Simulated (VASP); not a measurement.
# PbCl2 (R3m) in VASP: further runs

The runs below take PbCl2 through single point, with PBE, r2SCAN.

All numbers are computed with VASP 6.6.1; they aren't measurements. Logs are shortened: lines on timing, memory, paths and dates and some standing lists are left out, and cuts for length are marked.

### Step 1. The cell of the first run

Symmetry: R3m, No. 160, trigonal system. The conventional cell has a = 3.932 Å, b = 3.932 Å, c = 19.256 Å, α = 90.00°, β = 90.00°, γ = 120.00°. Around Pb (site symmetry 3m) lie 6 Cl at 2.88 Å. Cl (site symmetry 3m) is surrounded by 3 Pb at 2.88 Å. Around Cl (site symmetry 3m) lie 3 Pb at 2.88 Å.

The cell was built by a generator and needn't be a form met in nature.

### Step 2. Single point, PBE (epitaxial_xy strain -4.2%)

INCAR

```
PREC = Accurate
ENCUT = 520
EDIFF = 1E-6
ISMEAR = -1
SIGMA = 0.02
LREAL = False
LASPH = True
NELM = 100
ALGO = Normal
ISIF = 2
LWAVE = False
LCHARG = False
GGA = PE
NBANDS = 21
```

KPOINTS

```
regular mesh
0
Gamma
  8 8 8
```

POSCAR

```
PbCl2
1.0
    1.9660495749      1.1350992514      6.4187045088
   -1.9660495749      1.1350992514      6.4187045088
    0.0000000000     -2.2701985026      6.4187045088
Pb Cl
1 2
Direct
    0.0000467203      0.0000467203      0.0000467203
    0.4254702087      0.4254702087      0.4254702087
    0.2411497377      0.2411497377      0.2411497377
```

Potentials or basis: VASP PAW PBE potentials, release 64 (Pb_d, Cl).

The run is started by

```console
cat potpaw_PBE.64/Pb_d/POTCAR potpaw_PBE.64/Cl/POTCAR > POTCAR
mpirun -np 1 vasp_std > vasp.out
```

OUTCAR:

```text
PREC = Accurate
   ENCUT = 520
   EDIFF = 1E-6
   ISMEAR = -1
   LREAL = False
   LASPH = True
   NELM = 100
   ISIF = 2
   GGA = PE

 ion  position               nearest neighbor table
   1  0.000  0.000  0.000-   2 2.88   2 2.88   2 2.88   3 2.88   3 2.88   3 2.88
   2  0.425  0.425  0.425-   1 2.88   1 2.88   1 2.88
   3  0.241  0.241  0.241-   1 2.88   1 2.88   1 2.88

  LATTYP: Found a trigonal (rhomboedric) cell.
 ALAT       =     6.8083455268
 COS(alpha) =     0.8332231571

  Lattice vectors:

 A1 = (   1.9660495749,   1.1350992514,   6.4187045088)
 A2 = (  -1.9660495749,   1.1350992514,   6.4187045088)
 A3 = (   0.0000000000,  -2.2701985026,   6.4187045088)

Analysis of symmetry for initial positions (statically):
=====================================================================
 Subroutine PRICEL returns:
 Original cell was already a primitive cell.

 Routine SETGRP: Setting up the symmetry group for a
 trigonal (rhombohedral) supercell.

 Subroutine GETGRP returns: Found  6 space group operations
 (whereof  6 operations were pure point group operations)
 out of a pool of 12 trial point group operations.

The static configuration has the point symmetry C_3v.

Analysis of symmetry for dynamics (positions and initial velocities):
=====================================================================
 Subroutine PRICEL returns:
 Original cell was already a primitive cell.

 Routine SETGRP: Setting up the symmetry group for a
 trigonal (rhombohedral) supercell.

 Subroutine GETGRP returns: Found  6 space group operations
 (whereof  6 operations were pure point group operations)
 out of a pool of 12 trial point group operations.

The dynamic configuration has the point symmetry C_3v.

 Subroutine INISYM returns: Found  6 space group operations
 (whereof  6 operations are pure point group operations),
 and found     1 'primitive' translations

----------------------------------------------------------------------------------------

                                     Primitive cell

  volume of cell :      85.9463

  direct lattice vectors                    reciprocal lattice vectors
     1.966049575  1.135099251  6.418704509     0.254317087  0.146830038  0.051931559
    -1.966049575  1.135099251  6.418704509    -0.254317087  0.146830038  0.051931559
     0.000000000 -2.270198503  6.418704509     0.000000000 -0.293660077  0.051931559

  length of vectors
     6.808345527  6.808345527  6.808345527     0.298216578  0.298216578  0.298216578

  position of ions in fractional coordinates (direct lattice)
     0.000046720  0.000046720  0.000046720
     0.425470209  0.425470209  0.425470209
     0.241149738  0.241149738  0.241149738

  ion indices of the primitive-cell ions
   primitive index   ion index
                 1           1
                 2           2
                 3           3

----------------------------------------------------------------------------------------

 KPOINTS: regular mesh

Automatic generation of k-mesh.
 Grid dimensions read from file:
 generate k-points for:    8    8    8

 Generating k-lattice:

  Cartesian coordinates                     Fractional coordinates (reciprocal lattice)
     0.031789636  0.018353755  0.006491445     0.125000000  0.000000000  0.000000000
    -0.031789636  0.018353755  0.006491445     0.000000000  0.125000000  0.000000000
     0.000000000 -0.036707510  0.006491445     0.000000000  0.000000000  0.125000000

  Length of vectors
     0.037277072  0.037277072  0.037277072

  Shift w.r.t. Gamma in fractional coordinates (k-lattice)
     0.000000000  0.000000000  0.000000000

 Subroutine IBZKPT returns following result:
 ===========================================

 Found     65 irreducible k-points:

 Following reciprocal coordinates:
            Coordinates               Weight
  0.000000  0.000000  0.000000      1.000000
  0.125000  0.000000  0.000000      6.000000
  0.250000  0.000000  0.000000      6.000000
  0.375000  0.000000  0.000000      6.000000
  0.500000  0.000000  0.000000      3.000000
  0.125000  0.125000  0.000000      6.000000
[... 16 lines left out ...]
  0.250000  0.125000  0.125000      6.000000
  0.375000  0.125000  0.125000      6.000000
 [... further k-points ...]
   k-points           NKPTS =     65   k-points in BZ     NKDIM =     65   number of bands    NBANDS=     21
   number of dos      NEDOS =    301   number of ions     NIONS =      3
   total plane-waves  NPLWV = 157464
   dimension x,y,z NGX =    54 NGY =   54 NGZ =   54
   dimension x,y,z NGXF=   108 NGYF=  108 NGZF=  108
   ions per type =               1   2
   NGX,Y,Z   is equivalent  to a cutoff of  13.19, 13.19, 13.19 a.u.
   NGXF,Y,Z  is equivalent  to a cutoff of  26.37, 26.37, 26.37 a.u.
 SYSTEM =  unknown system
   PREC   = accura    normal or accurate (medium, high low for compatibility)
   ISTART =      0    job   : 0-new  1-cont  2-samecut
   ICHARG =      2    charge: 1-file 2-atom 10-const
   ISPIN  =      1    spin polarized calculation?
   LNONCOLLINEAR =      F non collinear calculations
   LSORBIT =      F    spin-orbit coupling
   LASPH  =      T    aspherical Exc in radial PAW
   ENCUT  =  520.0 eV  38.22 Ry    6.18 a.u.  12.66 12.66 12.66*2*pi/ulx,y,z
   NELM   =    100;   NELMIN=  2; NELMDL= -5     # of ELM steps
   EDIFF  = 0.1E-05   stopping-criterion for ELM
   LREAL  =      F    real-space projection
   EDIFFG = 0.1E-04   stopping-criterion for IOM
   NSW    =      0    number of steps for IOM
   IBRION =     -1    ionic relax: 0-MD 1-quasi-New 2-CG
   NFREE  =      0    steps in history (QN), initial steepest desc. (CG)
   ISIF   =      2    stress and relaxation
   ISYM   =      2    0-nonsym 1-usesym 2-fastsym
   POTIM  = 0.5000    time-step for ionic-motion
   TEBEG  =    0.0;   TEEND  =   0.0 temperature during run
   PSTRESS=    0.0 pullay stress
   NELECT =      28.0000    total number of electrons
   NUPDOWN=      -1.0000    fix difference up-down
   EMIN   =  10.00;   EMAX   =-10.00  energy-range for DOS
   EFERMI =   0.00;   METHOD = LEGACY
   ISMEAR =    -1;   SIGMA  =   0.02  broadening in eV -4-tet -1-fermi 0-gaus
   EFERMI_NEDOS =   21; number of points for ismear=-14 and -15
   IALGO  =     38    algorithm
   IMIX   =      4    mixing-type and parameters
     AMIX     =   0.40;   BMIX     =  1.00
     AMIX_MAG =   1.60;   BMIX_MAG =  1.00
  volume/ion in A,a.u.               =      28.65       193.33
  Fermi-wavevector in a.u.,A,eV,Ry     =   1.126467  2.128714 17.264817  1.268928
  Thomas-Fermi vector in A             =   2.263149
   LORBIT       =      0    0 simple, 1 ext, 2 COOP (PROOUT), +10 PAW based schemes
   GGA     = PE    functional components
[... 5 lines left out ...]
 non-spin polarized calculation
  energy-cutoff  :      520.00
  volume of cell :       85.95
 maximum number of plane-waves:      2346
 NGX is ok and might be reduce to    54
   NGX = 25   NGY = 25   NGZ = 25

 number of electron      28.0000002 magnetization

 Free energy of the ion-electron system (eV)
  ---------------------------------------------------
  ext. energy  EPLUGINS =         0.00000000
  ---------------------------------------------------
  free energy    TOTEN  =       -10.21977729 eV

  energy without entropy =      -10.21977729  energy(sigma->0) =      -10.21977729

 E-fermi :   2.2598     XC(G=0):  -8.5859

 val. band max:        1.8059851358   @ k =   0.5000   0.5000   0.5000
 cond. band min:       4.6946984773   @ k =   0.5000   0.0000   0.0000
 fundamental gap:      2.8887133416
 Fermi energy:         2.2597538605

 k-point     1 :       0.0000    0.0000    0.0000
  band No.  band energies     occupation
      1     -13.8485      2.00000
      2     -13.8485      2.00000
      3     -13.7652      2.00000
      4     -13.7286      2.00000
      5     -13.7286      2.00000
      6     -12.3381      2.00000
[... 13 lines left out ...]
     20      12.2799      0.00000
     21      12.7175      0.00000

 k-point     2 :       0.1250    0.0000    0.0000
  band No.  band energies     occupation
      1     -13.8612      2.00000
      2     -13.8351      2.00000
      3     -13.7574      2.00000
      4     -13.7566      2.00000
      5     -13.7309      2.00000
      6     -12.2542      2.00000
[... 13 lines left out ...]
     20      11.9941      0.00000
     21      12.5004      0.00000

 k-point     3 :       0.2500    0.0000    0.0000
  band No.  band energies     occupation
      1     -13.8911      2.00000
      2     -13.8214      2.00000
      3     -13.8023      2.00000
      4     -13.7365      2.00000
      5     -13.7352      2.00000
      6     -12.0413      2.00000
[... 13 lines left out ...]
     20      11.5670      0.00000
     21      12.7634      0.00000

 k-point     4 :       0.3750    0.0000    0.0000
  band No.  band energies     occupation
      1     -13.9194      2.00000
      2     -13.8795      2.00000
      3     -13.7691      2.00000
      4     -13.7421      2.00000
      5     -13.7137      2.00000
      6     -11.8094      2.00000
[... 13 lines left out ...]
     20      11.9146      0.00000
     21      12.7731      0.00000

 k-point     5 :       0.5000    0.0000    0.0000
  band No.  band energies     occupation
      1     -13.9307      2.00000
      2     -13.9021      2.00000
      3     -13.7552      2.00000
      4     -13.7444      2.00000
      5     -13.7049      2.00000
      6     -11.7060      2.00000
[... 13 lines left out ...]
     20      12.1229      0.00000
     21      12.8125      0.00000
[... 382 lines left out ...]
     20      12.0183      0.00000
     21      13.6014      0.00000

 k-point    22 :       0.1250    0.1250    0.1250
  band No.  band energies     occupation
      1     -13.8486      2.00000
      2     -13.8486      2.00000
      3     -13.7652      2.00000
      4     -13.7286      2.00000
      5     -13.7286      2.00000
      6     -12.3201      2.00000
[... 13 lines left out ...]
     20      12.2861      0.00000
     21      12.7728      0.00000

 k-point    23 :       0.2500    0.1250    0.1250
  band No.  band energies     occupation
      1     -13.8611      2.00000
      2     -13.8351      2.00000
      3     -13.7578      2.00000
      4     -13.7564      2.00000
      5     -13.7309      2.00000
      6     -12.2258      2.00000
[... 13 lines left out ...]
     20      11.9974      0.00000
     21      12.4190      0.00000

 k-point    24 :       0.3750    0.1250    0.1250
  band No.  band energies     occupation
      1     -13.8907      2.00000
      2     -13.8224      2.00000
      3     -13.8023      2.00000
      4     -13.7365      2.00000
      5     -13.7351      2.00000
      6     -12.0087      2.00000
[... 13 lines left out ...]
     20      11.4182      0.00000
     21      12.6990      0.00000

 [... further k-points ...]
[... 5 lines left out ...]
  --------------------------------------------------------------------------------------
  -------------------------------------------------------------------------------------
  Total        2.2584117      2.2584117      0.9900786      0.0000000      0.0000000      0.0000000
  in kB       42.1004527     42.1004527     18.4566691      0.0000000      0.0000000      0.0000000
  external PRESSURE =      34.2191915 kB  Pullay stress =       0.0000000 kB

 VOLUME and BASIS-vectors are now :
 -----------------------------------------------------------------------------
  energy-cutoff  :      520.00
  volume of cell :       85.95
      direct lattice vectors                 reciprocal lattice vectors
     1.966049575  1.135099251  6.418704509     0.254317087  0.146830038  0.051931559
    -1.966049575  1.135099251  6.418704509    -0.254317087  0.146830038  0.051931559
     0.000000000 -2.270198503  6.418704509     0.000000000 -0.293660077  0.051931559

 POSITION                                       TOTAL-FORCE (eV/Angst)
 -----------------------------------------------------------------------------------
      0.00000      0.00000      0.00090         0.000000     -0.000000     -0.005108
      0.00000      0.00000      8.19290         0.000000      0.000000      0.044365
      0.00000      0.00000      4.64361         0.000000     -0.000000     -0.039257
 -----------------------------------------------------------------------------------
    total drift:                               -0.000000     -0.000000     -0.000136

  FREE ENERGIE OF THE ION-ELECTRON SYSTEM (eV)
  ---------------------------------------------------
  free  energy   TOTEN  =       -10.2197772912 eV

  energy  without entropy=      -10.2197772911  energy(sigma->0) =      -10.21977729
```

It took 2.4 min on 1 thread of Intel Xeon 6975P-C (Granite Rapids), shared host; peak memory 0.42 GiB.

Results:

```
Free energy            : -10.2198 eV
Pressure               : 3.4 GPa
Largest force          : 0.044 eV/Å
Band gap on the k mesh : 2.89 eV, indirect (least direct gap 3.20 eV)
```

Forces in eV/Å, atoms in the order of the input:
```
Pb   0.000  0.000 -0.005
Cl   0.000  0.000  0.044
Cl   0.000  0.000 -0.039
```

Stress tensor (GPa, compression positive):
```
4.21 0.00 0.00
0.00 4.21 0.00
0.00 0.00 1.85
```

Caveat: spin-orbit coupling is left out, which as a rule narrows the gap of such compounds by several tenths of an eV.

### Step 3. Single point, r2SCAN (epitaxial_xy strain -4.2%)

POSCAR is that of step 2.

INCAR.step1

```
  PREC = Accurate
  ENCUT = 520
  ISMEAR = 0
  SIGMA = 0.01
  LREAL = F
  LASPH = T
  NELM = 100
  NBANDS = 21
  GGA = PE
  ALGO = Normal
  EDIFF = 1E-4
  LWAVE = T
  LCHARG = F
```

INCAR.step2

```
  PREC = Accurate
  ENCUT = 520
  EDIFF = 1E-6
  ISMEAR = 0
  SIGMA = 0.01
  LREAL = F
  LASPH = T
  NELM = 100
  ALGO = Normal
  ISIF = 2
  LWAVE = F
  LCHARG = F
  METAGGA = R2SCAN
  LMIXTAU = T
  NBANDS = 21
  ISTART = 1
```

KPOINTS is that of step 2.

Potentials or basis: VASP PAW PBE potentials, release 64 (Pb_d, Cl).

The run is started by

```console
cat potpaw_PBE.64/Pb_d/POTCAR potpaw_PBE.64/Cl/POTCAR > POTCAR
cp INCAR.step1 INCAR
mpirun -np 1 vasp_std > vasp.out
cp INCAR.step2 INCAR
mpirun -np 1 vasp_std > vasp.out
```

It took 10 min on 1 thread of Intel Xeon 6975P-C (Granite Rapids), shared host; peak memory 0.47 GiB.

It converged, with:

```yaml
Free_energy: -71.9338 eV
Pressure: 2.4 GPa
Largest_force: 0.008 eV/Å
Band_gap_on_the_k_mesh: 3.19 eV, indirect (least direct gap 3.49 eV)
```

Forces in eV/Å, atoms in the order of the input:
```
Pb   0.000  0.000 -0.001
Cl   0.000  0.000 -0.007
Cl   0.000  0.000  0.008
```

Stress tensor (GPa, compression positive):
```
3.17 0.00 0.00
0.00 3.17 0.00
0.00 0.00 0.76
```

Levels at points of the mesh, in eV from the valence-band top:
```
           k point  band 12  band 13  band 14  band 15  band 16  band 17
(0.00, 0.00, 0.00)    -1.16    -1.16    -1.03     4.68     6.01     6.01
(0.50, 0.00, 0.00)    -1.46    -1.23    -0.53     3.19     5.74     5.85
(0.50, 0.50, 0.00)    -1.46    -1.17    -0.35     3.46     5.60     5.71
(0.50, 0.50, 0.50)    -1.01    -1.01     0.00     4.17     5.95     5.95
```

Caveat: the PAW data sets were made with another functional, which shifts forces and pressure a little; spin-orbit coupling is left out, which as a rule narrows the gap of such compounds by several tenths of an eV. A k mesh can miss the band edges.
